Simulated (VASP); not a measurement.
# Na4HgP2 (P1) in VASP: single point with r2SCAN

Aim: the single point of Na4HgP2 with r2SCAN.

Program: VASP 6.6.1. These are calculated values, not measurements. Logs are shortened: lines on timing, memory, paths and dates and some standing lists are left out, and cuts for length are marked.

## (1) The cell of the first run

The typed cell holds 7 atoms: a = 5.013 Å, b = 5.034 Å, c = 9.136 Å, α = 106.48°, β = 91.46°, γ = 119.21°.

## (2) Single point, r2SCAN

File POSCAR:

```
Na4HgP2
1.0
    5.0124486900      0.0279318100     -0.0583934600
   -2.4820344200      4.3800708800     -0.0146766300
   -0.1150302200     -3.0151609800      8.6232611700
Na Hg P
4 1 2
Direct
    0.2193090000      0.4208380000      0.5957040000
    0.7178250000      0.5228600000      0.3847390000
    0.4301820000      0.7615550000      0.2396120000
    0.6123080000      0.1781570000      0.7895530000
    0.9620940000      0.0248320000      0.0286040000
    0.0766590000      0.1907830000      0.3014970000
    0.9524920000      0.8021760000      0.7102020000
```

File INCAR.step1:

```
  ALGO = Normal
  EDIFF = 1E-5
  ENCUT = 550
  GGA = PE
  GGA_COMPAT = False
  ISMEAR = 1
  LASPH = True
  LCHARG = False
  LREAL = False
  LWAVE = True
  NBANDS = 34
  NELM = 120
  PREC = Accurate
  SIGMA = 0.0267
```

File INCAR.step2:

```
  ALGO = Normal
  EDIFF = 1E-6
  ENCUT = 550
  GGA_COMPAT = False
  ISIF = 2
  ISMEAR = 1
  ISTART = 1
  LASPH = True
  LCHARG = True
  LELF = True
  LMIXTAU = True
  LREAL = False
  LVHAR = True
  LWAVE = False
  METAGGA = R2SCAN
  NBANDS = 34
  NELM = 120
  PREC = Accurate
  SIGMA = 0.0267
```

File KPOINTS:

```
Automatic mesh
0
Gamma
  4 4 2
  0.5 0.5 0.5
```

Potentials or basis: VASP PAW PBE potentials, release 64 (Na_pv, Hg, P).

Run with:

```sh
> cat potpaw_PBE.64/Na_pv/POTCAR potpaw_PBE.64/Hg/POTCAR potpaw_PBE.64/P/POTCAR > POTCAR
> cp INCAR.step1 INCAR
> mpirun -np 1 vasp_std > vasp.out
> cp INCAR.step2 INCAR
> mpirun -np 1 vasp_std > vasp.out
```

OUTCAR:

```text
EDIFF = 1E-6
   ENCUT = 550
   ISIF = 2
   ISMEAR = 1
   ISTART = 1
   LASPH = True
   LREAL = False
   METAGGA = R2SCAN
   NELM = 120
   PREC = Accurate

 ion  position               nearest neighbor table
   1  0.219  0.421  0.596-   6 2.53   7 2.83
   2  0.718  0.523  0.385-   6 2.76   3 2.79   7 2.84
   3  0.430  0.762  0.240-   6 2.78   2 2.79   6 2.81   5 3.19   5 3.29
   4  0.612  0.178  0.790-   7 2.83   5 3.24
   5  0.962  0.025  0.029-   6 2.35   7 2.79   3 3.19   4 3.24   3 3.29
   6  0.077  0.191  0.301-   5 2.35   1 2.53   2 2.76   3 2.78   3 2.81
   7  0.952  0.802  0.710-   5 2.79   1 2.83   4 2.83   2 2.84

  LATTYP: Found a triclinic cell.
 ALAT       =     5.0128666302
 B/A-ratio  =     1.0043064735
 C/A-ratio  =     1.7940478971
 COS(alpha) =     0.0004375104
 COS(beta)  =     0.2583410950
 COS(gamma) =     0.4880867844

  Lattice vectors:

 A1 = (  -5.0124486900,  -0.0279318100,   0.0583934600)
 A2 = (  -2.4820344200,   4.3800708800,  -0.0146766300)
 A3 = (  -2.4153840500,  -1.3928417100,  -8.5501910800)

Analysis of symmetry for initial positions (statically):
=====================================================================
 Subroutine PRICEL returns:
 Original cell was already a primitive cell.

 Routine SETGRP: Setting up the symmetry group for a
 triclinic supercell.

 Subroutine GETGRP returns: Found  1 space group operations
 (whereof  1 operations were pure point group operations)
 out of a pool of  2 trial point group operations.

The static configuration has the point symmetry C_1 .

Analysis of symmetry for dynamics (positions and initial velocities):
=====================================================================
 Subroutine PRICEL returns:
 Original cell was already a primitive cell.

 Routine SETGRP: Setting up the symmetry group for a
 triclinic supercell.

 Subroutine GETGRP returns: Found  1 space group operations
 (whereof  1 operations were pure point group operations)
 out of a pool of  2 trial point group operations.

The dynamic configuration has the point symmetry C_1 .

 Subroutine INISYM returns: Found  1 space group operations
 (whereof  1 operations are pure point group operations),
 and found     1 'primitive' translations

----------------------------------------------------------------------------------------

                                     Primitive cell

  volume of cell :     189.2323

  direct lattice vectors                    reciprocal lattice vectors
     5.012448690  0.027931810 -0.058393460     0.199364698  0.113114505  0.042210412
    -2.482034420  4.380070880 -0.014676630    -0.000342424  0.228380326  0.079849612
    -0.115030220 -3.015160980  8.623261170     0.001349439  0.001154668  0.116387143

  length of vectors
     5.012866630  5.034454407  9.135921458     0.233072720  0.241937288  0.116400693

  position of ions in fractional coordinates (direct lattice)
     0.219309000  0.420838000  0.595704000
     0.717825000  0.522860000  0.384739000
     0.430182000  0.761555000  0.239612000
     0.612308000  0.178157000  0.789553000
     0.962094000  0.024832000  0.028604000
     0.076659000  0.190783000  0.301497000
     0.952492000  0.802176000  0.710202000

  ion indices of the primitive-cell ions
   primitive index   ion index
                 1           1
                 2           2
                 3           3
                 4           4
                 5           5
                 6           6
                 7           7

----------------------------------------------------------------------------------------

 KPOINTS: Automatic mesh

Automatic generation of k-mesh.
 Grid dimensions read from file:
 generate k-points for:    4    4    2

 Generating k-lattice:

  Cartesian coordinates                     Fractional coordinates (reciprocal lattice)
     0.049841174  0.028278626  0.010552603     0.250000000 -0.000000000  0.000000000
    -0.000085606  0.057095082  0.019962403     0.000000000  0.250000000  0.000000000
     0.000674720  0.000577334  0.058193572    -0.000000000 -0.000000000  0.500000000

  Length of vectors
     0.058268180  0.060484322  0.058200347

  Shift w.r.t. Gamma in fractional coordinates (k-lattice)
     0.500000000  0.500000000  0.500000000

 Subroutine IBZKPT returns following result:
 ===========================================

 Found     16 irreducible k-points:

 Following reciprocal coordinates:
            Coordinates               Weight
  0.125000  0.125000  0.250000      2.000000
  0.375000  0.125000  0.250000      2.000000
 -0.375000  0.125000  0.250000      2.000000
 -0.125000  0.125000  0.250000      2.000000
  0.125000  0.375000  0.250000      2.000000
  0.375000  0.375000  0.250000      2.000000
[... 8 lines left out ...]
 -0.375000 -0.125000  0.250000      2.000000
 -0.125000 -0.125000  0.250000      2.000000
   k-points           NKPTS =     16   k-points in BZ     NKDIM =     16   number of bands    NBANDS=     34
   number of dos      NEDOS =    301   number of ions     NIONS =      7
   total plane-waves  NPLWV = 112000
   dimension x,y,z NGX =    40 NGY =   40 NGZ =   70
   dimension x,y,z NGXF=    80 NGYF=   80 NGZF=  140
   ions per type =               4   1   2
   NGX,Y,Z   is equivalent  to a cutoff of  13.27, 13.21, 12.74 a.u.
   NGXF,Y,Z  is equivalent  to a cutoff of  26.53, 26.42, 25.48 a.u.
 SYSTEM =  unknown system
   PREC   = accura    normal or accurate (medium, high low for compatibility)
   ISTART =      1    job   : 0-new  1-cont  2-samecut
   ICHARG =      0    charge: 1-file 2-atom 10-const
   ISPIN  =      1    spin polarized calculation?
   LNONCOLLINEAR =      F non collinear calculations
   LSORBIT =      F    spin-orbit coupling
   LASPH  =      T    aspherical Exc in radial PAW
   ENCUT  =  550.0 eV  40.42 Ry    6.36 a.u.   9.59  9.63 17.47*2*pi/ulx,y,z
   NELM   =    120;   NELMIN=  2; NELMDL=  0     # of ELM steps
   EDIFF  = 0.1E-05   stopping-criterion for ELM
   LREAL  =      F    real-space projection
   EDIFFG = 0.1E-04   stopping-criterion for IOM
   NSW    =      0    number of steps for IOM
   IBRION =     -1    ionic relax: 0-MD 1-quasi-New 2-CG
   NFREE  =      0    steps in history (QN), initial steepest desc. (CG)
   ISIF   =      2    stress and relaxation
   ISYM   =      2    0-nonsym 1-usesym 2-fastsym
   POTIM  = 0.5000    time-step for ionic-motion
   TEBEG  =    0.0;   TEEND  =   0.0 temperature during run
   PSTRESS=    0.0 pullay stress
   NELECT =      50.0000    total number of electrons
   NUPDOWN=      -1.0000    fix difference up-down
   EMIN   =  10.00;   EMAX   =-10.00  energy-range for DOS
   EFERMI =   0.00;   METHOD = LEGACY
   ISMEAR =     1;   SIGMA  =   0.03  broadening in eV -4-tet -1-fermi 0-gaus
   EFERMI_NEDOS =   21; number of points for ismear=-14 and -15
   IALGO  =     38    algorithm
   IMIX   =      4    mixing-type and parameters
     AMIX     =   0.40;   BMIX     =  1.00
     AMIX_MAG =   1.60;   BMIX_MAG =  1.00
  volume/ion in A,a.u.               =      27.03       182.43
  Fermi-wavevector in a.u.,A,eV,Ry     =   1.050509  1.985174 15.014967  1.103569
  Thomas-Fermi vector in A             =   2.185515
   LORBIT       =      0    0 simple, 1 ext, 2 COOP (PROOUT), +10 PAW based schemes
   METAGGA = R2SCAN    functional components
   LHFCALC =     F    Hartree Fock is set to
   AEXX    =    0.0000 exact exchange contribution
   IVDW    =     0    specifies the selected vdW correction
   LEPSILON=     F    determine dielectric tensor
   LRPA    =     F    only Hartree local field effects (RPA)
 non-spin polarized calculation
 Methfessel and Paxton  Order N= 1 SIGMA  =   0.03
  energy-cutoff  :      550.00
  volume of cell :      189.23
 maximum number of plane-waves:      5563
 NGX is ok and might be reduce to    40
   NGX = 19   NGY = 19   NGZ = 35

 number of electron      49.9999987 magnetization

 Free energy of the ion-electron system (eV)
  ---------------------------------------------------
  ext. energy  EPLUGINS =         0.00000000
  ---------------------------------------------------
  free energy    TOTEN  =       -83.78672717 eV

  energy without entropy =      -83.78685158  energy(sigma->0) =      -83.78676864

 E-fermi :   0.9761     XC(G=0):  -8.1792

 val. band max:        0.9542467896   @ k =   0.1250  -0.1250   0.2500
 cond. band min:       2.2128432184   @ k =  -0.3750   0.3750   0.2500
 fundamental gap:      1.2585964288
 Fermi energy:         0.9760958376

 k-point     1 :       0.1250    0.1250    0.2500
  band No.  band energies     occupation
      1     -24.3082      2.00000
      2     -24.2836      2.00000
      3     -24.2092      2.00000
      4     -23.8994      2.00000
      5     -23.8663      2.00000
      6     -23.8531      2.00000
[... 26 lines left out ...]
     33       7.0280      0.00000
     34       7.3431      0.00000

 k-point     2 :       0.3750    0.1250    0.2500
  band No.  band energies     occupation
      1     -24.3085      2.00000
      2     -24.2838      2.00000
      3     -24.2109      2.00000
      4     -23.8992      2.00000
      5     -23.8664      2.00000
      6     -23.8540      2.00000
[... 26 lines left out ...]
     33       7.4722      0.00000
     34       7.6383      0.00000

 k-point     3 :      -0.3750    0.1250    0.2500
  band No.  band energies     occupation
      1     -24.3086      2.00000
      2     -24.2838      2.00000
      3     -24.2098      2.00000
      4     -23.8992      2.00000
      5     -23.8666      2.00000
      6     -23.8536      2.00000
[... 26 lines left out ...]
     33       6.9897      0.00000
     34       7.8309      0.00000
[... 408 lines left out ...]
 k-point    15 :      -0.3750   -0.1250    0.2500
  band No.  band energies     occupation
      1     -24.3085      2.00000
      2     -24.2838      2.00000
      3     -24.2109      2.00000
      4     -23.8992      2.00000
      5     -23.8664      2.00000
      6     -23.8540      2.00000
[... 26 lines left out ...]
     33       7.6952      0.00000
     34       7.8684      0.00000

 k-point    16 :      -0.1250   -0.1250    0.2500
  band No.  band energies     occupation
      1     -24.3082      2.00000
      2     -24.2836      2.00000
      3     -24.2092      2.00000
      4     -23.8994      2.00000
      5     -23.8663      2.00000
      6     -23.8531      2.00000
[... 26 lines left out ...]
     33       7.0021      0.00000
     34       7.2496      0.00000

------------------------ aborting loop because EDIFF is reached ----------------------------------------

  FORCE on cell =-STRESS in cart. coord.  units (eV):
  Direction    XX          YY          ZZ          XY          YZ          ZX
  --------------------------------------------------------------------------------------
  -------------------------------------------------------------------------------------
  Total        0.0428859      0.0599785     -1.0141391     -0.0450463      0.0471896      1.4149724
  in kB        0.3631030      0.5078210     -8.5864336     -0.3813941      0.3995408     11.9801772
  external PRESSURE =      -2.5718365 kB  Pullay stress =       0.0000000 kB

 VOLUME and BASIS-vectors are now :
 -----------------------------------------------------------------------------
  energy-cutoff  :      550.00
  volume of cell :      189.23
      direct lattice vectors                 reciprocal lattice vectors
     5.012448690  0.027931810 -0.058393460     0.199364698  0.113114505  0.042210412
    -2.482034420  4.380070880 -0.014676630    -0.000342424  0.228380326  0.079849612
    -0.115030220 -3.015160980  8.623261170     0.001349439  0.001154668  0.116387143

 POSITION                                       TOTAL-FORCE (eV/Angst)
 -----------------------------------------------------------------------------------
     -0.01378      0.05328      5.11793         0.148511     -0.315132      1.146163
      2.25605      1.15016      3.26811         0.737021      0.245923      0.208471
      0.23850      2.62521      2.02994        -0.662105      0.397774     -0.169740
      2.53615     -1.58319      6.77015         0.133510      0.235802     -0.083206
      4.75752      0.04939      0.19012         0.688827     -0.146955     -2.175728
     -0.12396     -0.07128      2.59261        -0.170707     -0.482669     -0.542380
      2.70159      1.39882      6.05686        -0.875057      0.065256      1.616420
 -----------------------------------------------------------------------------------
    total drift:                               -0.008701     -0.009674      0.021761

  FREE ENERGIE OF THE ION-ELECTRON SYSTEM (eV)
  ---------------------------------------------------
  free  energy   TOTEN  =       -83.7867271654 eV

  energy  without entropy=      -83.7868515772  energy(sigma->0) =      -83.78676864
```

Run time: 6 min. Hardware: 1 thread of Intel Xeon 8481C, shared host; peak memory 0.41 GiB.

Results:

- Free energy: -83.7867 eV
- Pressure: -0.3 GPa
- Largest force: 2.287 eV/Å
- Band gap on the k mesh: 1.26 eV (least direct gap 1.50 eV)

Forces in eV/Å, atoms in the order of the input:
```
Na   0.149 -0.315  1.146
Na   0.737  0.246  0.208
Na  -0.662  0.398 -0.170
Na   0.134  0.236 -0.083
Hg   0.689 -0.147 -2.176
P   -0.171 -0.483 -0.542
P   -0.875  0.065  1.616
```

Stress tensor (GPa, compression positive):
```
 0.04 -0.04  1.20
-0.04  0.05  0.04
 1.20  0.04 -0.86
```

Caveat: the PAW data sets were made with another functional, which shifts forces and pressure a little; spin-orbit coupling is left out, which moves the levels of the heavy elements; a shifted mesh leaves out Γ, where band edges can lie. A k mesh can miss the band edges.
